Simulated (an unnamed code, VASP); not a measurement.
# Ti2CS2 (Ti2CS2 MXene monolayer): VASP beside the unnamed code, part 2 of 2

Wanted: the spread between two codes on one cell, functional and k mesh. The structure shown is the start of the unnamed-code relaxation below; VASP solves that cell, so the two are compared at the walk's first step.

VASP 6.6.1 and the unnamed code.

So far: Starting point; the unnamed code: relaxation, PBE with D3(BJ).

## Step 3: VASP: single point, PBE with D3(BJ), start cell

Level of this step: PBE with D3(BJ), zero-moment start; plane waves and PAW (S, Ti_sv, C) (VASP).

The same cell, functional, mesh and smearing now go to VASP, with its own data sets.

Lines of VASP's logs that name or quote its potential files are left out.

INCAR

```
SYSTEM = Ti2CS2
PREC = Accurate
ENCUT = 520
EDIFF = 1E-06
NELM = 200
ISMEAR = -1
SIGMA = 0.05
LREAL = .FALSE.
ALGO = Normal
GGA = PE
IVDW = 12
NBANDS = 28
ISPIN = 2
MAGMOM = 0 0 -0 -0 0
LASPH = .TRUE.
LMAXMIX = 4
LORBIT = 11
LWAVE = .FALSE.
LCHARG = .FALSE.
ISIF = 2
LDIPOL = .TRUE.
IDIPOL = 3
DIPOL = 0.5 0.5 0.5
LVHAR = .TRUE.
GGA_COMPAT = .FALSE.
NELMDL = -8
KPAR = 2
```

POSCAR

```
Ti2CS2
1.0
    3.1002400000      0.0000000000      0.0000000000
   -1.5501200000      2.6848870000      0.0000000000
    0.0000000000      0.0000000000     42.8084920000
S Ti C
2 2 1
Direct
    0.3333332092      0.6666664184      0.4309892533
    0.6666666046      0.3333332092      0.5690107467
    0.6666666046      0.3333332092      0.4714245482
    0.3333332092      0.6666664184      0.5285754518
    0.0000000000      0.0000000000      0.5000000000
```

KPOINTS

```
Automatic mesh
0
Gamma
12 12 1
0 0 0
```

Potentials, in the order of the species: S, Ti_sv and C (PBE family, release 64).

The run is started by

```bash
$ mpirun -np 2 vasp_std
```

Numbers of over 12 decimals in the logs are rounded to 6 here.

What it wrote:

```text
[banner, memory and clock lines left out]
running    2 mpi-ranks, on    1 nodes
 distrk:  each k-point on    1 cores,    2 groups
 distr:  one band on    1 cores,    1 groups

 POSCAR found type information on POSCAR S TiC
 POSCAR found :  3 types and       5 ions
 LDA part: xc-table for (Slater+PW92), standard interpolation
 POSCAR, INCAR and KPOINTS ok, starting setup
 FFT: planning ... GRIDC
 FFT: planning ... GRID_SOFT
 FFT: planning ... GRID
 WAVECAR not read
 entering main loop
       N       E                     dE             d eps       ncg     rms          rms(c)
DAV:   1     0.381377399917E+03    0.38138E+03   -0.18760E+04  2632   0.115E+03
DAV:   2     0.112568905944E+02   -0.37012E+03   -0.36126E+03  2732   0.327E+02
DAV:   3    -0.411738146685E+02   -0.52431E+02   -0.51649E+02  3356   0.116E+02
DAV:   4    -0.462218394680E+02   -0.50480E+01   -0.50303E+01  3316   0.316E+01
DAV:   5    -0.467036350676E+02   -0.48180E+00   -0.48168E+00  3016   0.730E+00
DAV:   6    -0.467124475539E+02   -0.88125E-02   -0.88122E-02  3168   0.142E+00
DAV:   7    -0.467128263544E+02   -0.37880E-03   -0.37880E-03  3116   0.225E-01
DAV:   8    -0.467128316258E+02   -0.52714E-05   -0.52712E-05  3256   0.332E-02    0.236E+01
DAV:   9    -0.401337075680E+02    0.65791E+01   -0.69128E+01  2856   0.580E+01    0.126E+01
DAV:  10    -0.392635007728E+02    0.87021E+00   -0.27747E+01  2904   0.383E+01    0.838E+00
DAV:  11    -0.380691712581E+02    0.11943E+01   -0.58340E+00  2896   0.164E+01    0.377E+00
DAV:  12    -0.381467347384E+02   -0.77563E-01   -0.96126E-01  2848   0.658E+00    0.260E+00
DAV:  13    -0.380392464440E+02    0.10749E+00   -0.44560E-01  2704   0.476E+00    0.784E-01
DAV:  14    -0.380394648518E+02   -0.21841E-03   -0.24365E-02  2856   0.107E+00    0.493E-01
[...]
DAV:  23    -0.380380355488E+02   -0.59442E-04   -0.32021E-06  2236   0.719E-03    0.376E-03
DAV:  24    -0.380380759887E+02   -0.40440E-04   -0.10721E-06  1932   0.538E-03    0.341E-03
DAV:  25    -0.380380992509E+02   -0.23262E-04   -0.61487E-07  1864   0.286E-03    0.239E-03
DAV:  26    -0.380381121477E+02   -0.12897E-04   -0.26432E-07  1520   0.269E-03    0.150E-03
DAV:  27    -0.380381210084E+02   -0.88607E-05   -0.17599E-07  1596   0.178E-03    0.591E-04
DAV:  28    -0.380381240411E+02   -0.30327E-05   -0.60648E-08  1400   0.109E-03    0.612E-04
DAV:  29    -0.380381270720E+02   -0.30309E-05   -0.83519E-08  1456   0.844E-04    0.365E-04
DAV:  30    -0.380381275275E+02   -0.45552E-06   -0.11347E-08  1172   0.447E-04
   1 F= -.39793516E+02 E0= -.39784768E+02  d E =-.174942E-01  mag=    -0.0000
```

OUTCAR, selected parts (step 3):

```text
ion  position               nearest neighbor table
   1  0.333  0.667  0.431-   3 2.49   3 2.49   3 2.49
   2  0.667  0.333  0.569-   4 2.49   4 2.49   4 2.49
   3  0.667  0.333  0.471-   5 2.17   5 2.17   5 2.17   1 2.49   1 2.49   1 2.49
   4  0.333  0.667  0.529-   5 2.17   5 2.17   5 2.17   2 2.49   2 2.49   2 2.49
   5  0.000  0.000  0.500-   4 2.17   3 2.17   3 2.17   4 2.17   4 2.17   3 2.17

  LATTYP: Found a hexagonal cell.
 ALAT       =     3.1002400000
 C/A-ratio  =    13.8081219518

 Subroutine GETGRP returns: Found 12 space group operations
 (whereof 12 operations were pure point group operations)

The static configuration has the point symmetry D_3d.

 Found     19 irreducible k-points:

   k-points           NKPTS =     19   k-points in BZ     NKDIM =     19   number of bands    NBANDS=     28

   dimension x,y,z NGX =    24 NGY =   24 NGZ =  320
   dimension x,y,z NGXF=    48 NGYF=   48 NGZF=  640

   ENCUT  =  520.0 eV  38.22 Ry    6.18 a.u.   5.76  5.76 79.60*2*pi/ulx,y,z

   NELECT =      40.0000    total number of electrons

 k-points in reciprocal lattice and weights: Automatic mesh
   0.00000000  0.00000000  0.00000000       0.007
   0.08333333 -0.00000000  0.00000000       0.042
   0.16666667  0.00000000  0.00000000       0.042
   0.25000000  0.00000000  0.00000000       0.042
   0.33333333  0.00000000  0.00000000       0.042
   0.41666667 -0.00000000  0.00000000       0.042
   0.50000000  0.00000000  0.00000000       0.021
   0.08333333  0.08333333  0.00000000       0.042
   0.16666667  0.08333333  0.00000000       0.083
[...]
0.33333333  0.25000000  0.00000000       0.083
   0.33333333  0.33333333  0.00000000       0.014

 dipolmoment           0.000000      0.000000      0.000000 electrons x Angstroem

 average (electrostatic) potential at core
       1 -94.3304       2 -94.3304       3 -84.1164       4 -84.1164       5 -57.2636

 E-fermi :  -3.2100

 spin component 1
 k-point     1 :       0.0000    0.0000    0.0000
  band No.  band energies     occupation
    ...
     14      -5.5693      1.00000
     15      -5.5693      1.00000
     16      -4.8803      1.00000
     17      -3.4035      0.97954
     18      -3.4035      0.97954
     19      -2.7153      0.00005
     20      -2.3100      0.00000
     21      -2.3100      0.00000
     22      -1.8099      0.00000
     23      -1.8099      0.00000
    ...

 k-point     2 :       0.0833   -0.0000    0.0000
  band No.  band energies     occupation
    ...
     14      -5.5396      1.00000
     15      -5.5218      1.00000
     16      -4.9900      1.00000
     17      -3.6866      0.99993
     18      -3.4124      0.98284
     19      -3.0057      0.01652
     20      -2.6583      0.00002
     21      -2.6358      0.00001
     22      -1.7898      0.00000
     23      -1.6708      0.00000
    ...

 k-point     3 :       0.1667    0.0000    0.0000
  band No.  band energies     occupation
    ...
     15      -5.4846      1.00000
     16      -5.3236      1.00000
     17      -4.3414      1.00000
     18      -4.1060      1.00000
     19      -3.5345      0.99848
     20      -3.0378      0.03095
     21      -2.9031      0.00215
     22      -1.8102      0.00000
     23      -1.6191      0.00000
     24      -0.9556      0.00000
    ...

 k-point     4 :       0.2500    0.0000    0.0000
  band No.  band energies     occupation
    ...
     17      -5.3767      1.00000
     18      -4.6434      1.00000
     19      -3.7658      0.99999
     20      -3.3951      0.97591
     21      -3.2491      0.68599
     22      -1.5860      0.00000
     23      -1.4104      0.00000
     24      -0.9456      0.00000
     25      -0.6501      0.00000
     26      -0.3582      0.00000
    ...

 k-point     5 :       0.3333    0.0000    0.0000
  band No.  band energies     occupation
    ...
     17      -5.5810      1.00000
     18      -4.8671      1.00000
     19      -3.9408      1.00000
     20      -3.8269      1.00000
     21      -3.3699      0.96072
     22      -1.3351      0.00000
     23      -1.0372      0.00000
     24      -0.7714      0.00000
     25      -0.4262      0.00000
     26      -0.3829      0.00000
    ...

 k-point     6 :       0.4167   -0.0000    0.0000
  band No.  band energies     occupation
    ...
     17      -5.6943      1.00000
     18      -4.9875      1.00000
     19      -4.0763      1.00000
     20      -4.0617      1.00000
     21      -3.3989      0.97763
     22      -1.2623      0.00000
     23      -0.6826      0.00000
     24      -0.3690      0.00000
     25      -0.3605      0.00000
     26      -0.1232      0.00000
    ...

 Edisp (eV)   -1.75539

  Total       0.12401     0.12401    -6.71392     0.00000     0.00000     0.00000
  in kB       0.55757     0.55757   -30.18810     0.00000     0.00000     0.00000
  external pressure =       -9.69 kB  Pullay stress =        0.00 kB

  energy-cutoff  :      520.00
  volume of cell :      356.33
      direct lattice vectors                 reciprocal lattice vectors
     3.100240000  0.000000000  0.000000000     0.322555673  0.186227577  0.000000000
    -1.550120000  2.684887000  0.000000000     0.000000000  0.372455154  0.000000000
     0.000000000  0.000000000 42.808492000     0.000000000  0.000000000  0.023359851

 POSITION                                       TOTAL-FORCE (eV/Angst)
 -----------------------------------------------------------------------------------
      0.00000      1.78992     18.45000        -0.000000      0.000000      1.544251
      1.55012      0.89496     24.35849        -0.000000     -0.000000     -1.544251
      1.55012      0.89496     20.18097         0.000000     -0.000000     -0.997159
      0.00000      1.78992     22.62752        -0.000000      0.000000      0.997159
      0.00000      0.00000     21.40425        -0.000000     -0.000000      0.000000
 -----------------------------------------------------------------------------------
    total drift:                                0.000000      0.002318      0.000000

  FREE ENERGIE OF THE ION-ELECTRON SYSTEM (eV)
  ---------------------------------------------------
  free  energy   TOTEN  =       -39.7935155959 eV

  energy  without entropy=      -39.7760213604  energy(sigma->0) =      -39.78476848

 vacuum level on the upper side and lower side of the slab         2.664         2.664

 total charge
# of ion       s       p       d       tot
------------------------------------------
    1        1.375   2.287   0.000   3.662
    2        1.375   2.287   0.000   3.662
    3        2.190   6.211   1.905  10.305
    4        2.190   6.211   1.905  10.305
    5        0.892   1.507   0.000   2.399
--------------------------------------------------
tot          8.022  18.502   3.810  30.333

 magnetization (x)
# of ion       s       p       d       tot
------------------------------------------
    1        0.000  -0.000   0.000  -0.000
    2        0.000  -0.000   0.000  -0.000
    3       -0.000  -0.000   0.000   0.000
    4       -0.000  -0.000   0.000   0.000
    5       -0.000  -0.000   0.000  -0.000
--------------------------------------------------
tot         -0.000  -0.000   0.000  -0.000

[... 1 further part left out ...]
```

This run allows spin, but its moments start at zero, where symmetry between the spins tends to hold them, although Ti can carry a moment.

## Step 4: Differences

Known differences besides the potentials themselves: the unnamed code cuts the interaction across the vacuum, VASP repeats the sheet with a dipole correction (LDIPOL); the cutoff is 420 eV in the unnamed code and 520 eV in VASP. Total energies have different zeros and are not compared.

Forces (eV/Å; atoms numbered as in POSCAR):

| atom | unnamed code x, y, z | VASP x, y, z |
| --- | --- | --- |
| S1 | 0.000, 0.000, 1.541 | 0.000, 0.000, 1.544 |
| S2 | 0.000, 0.000, -1.541 | 0.000, 0.000, -1.544 |
| Ti3 | 0.000, 0.000, -0.977 | 0.000, 0.000, -0.997 |
| Ti4 | 0.000, 0.000, 0.977 | 0.000, 0.000, 0.997 |
| C5 | 0.000, 0.000, 0.000 | 0.000, 0.000, 0.000 |

The forces differ by 7.4 meV/Å r.m.s., which is 1.1 % of the r.m.s. force of 0.671 eV/Å (both taken over all components). Moments aren't recorded for both runs of this pair, so they may hold unlike magnetic states. Where the cell holds vacuum, a pressure given here is an average over it and none of the material.

## Step 5: Outcome

```yaml
r_m_s_force_difference_single_point_pbe_with_d3_bj_start_cell: 1.1 % of the r.m.s. force
```

What this shows: The r.m.s. force difference is 1.1 % of the r.m.s. force (single point, PBE with D3(BJ), start cell), within the 3 % picked in this series as the mark of a large difference. Such differences can come from data sets, numerical settings and the points named under the comparisons, not from the functional's error against experiment.

[Lines on the potential files, build, host, timing and source positions are cut from VASP's logs without a mark.]

[Logs are printed without paths, hosts, clocks, repeated set-up lines and the standing remarks that a program may print on its own settings, such as how far it seeks lower states.]

[Hosts, paths, dates, database ids (printed as entryN), source tags and the programs' standing remarks are cut or masked in the printed files.]

[VASP runs that did not converge can be left out without a line of their own.]
